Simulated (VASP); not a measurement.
Input:

```
TiS2
1.0
    1.70361    -2.95074     0.00000
    1.70361     2.95074     0.00000
    0.00000     0.00000     6.14557
Ti S
1 2
Cartesian
  0.00000   0.00000   0.00000
  1.70361   0.98358   1.42438
  1.70361  -0.98358   4.72120
```

Computed with PBE GGA, VASP's PBE PAW potentials (set 64) (plane waves; VASP). Numerical set-up: 480 eV cut-off, 10×10×6 Γ-centred mesh, first-order Methfessel-Paxton smearing of 0.10 eV, potentials Ti_sv S.

Without a dispersion term in the relaxation, distances and binding between the weakly bound layers, chains or molecules are unreliable, and so is what depends on them.

Each relaxation starts from this cell; other phases were not tried.

Problem. The cell is relaxed at 10 GPa. What happens?

Solution. The volume per atom goes from 20.60 to 16.41 Å³ (-20.3 %), and the cell becomes a = b = 3.2811 Å, c = 5.2811 Å, α = β = 90.00°, γ = 120.00°, space group P-3m1.

Problem. The cell is relaxed at 15 GPa. What happens?

Solution. The volume per atom goes from 20.60 to 15.58 Å³ (-24.4 %), and the cell becomes a = b = 3.230 Å, c = 5.171 Å, α = β = 90.00°, γ = 120.00°, space group P-3m1.

Failed runs are left out, and for metals the shear rows, which the mesh's noise covers.

The compound is TiS2 in the 1T layered structure.
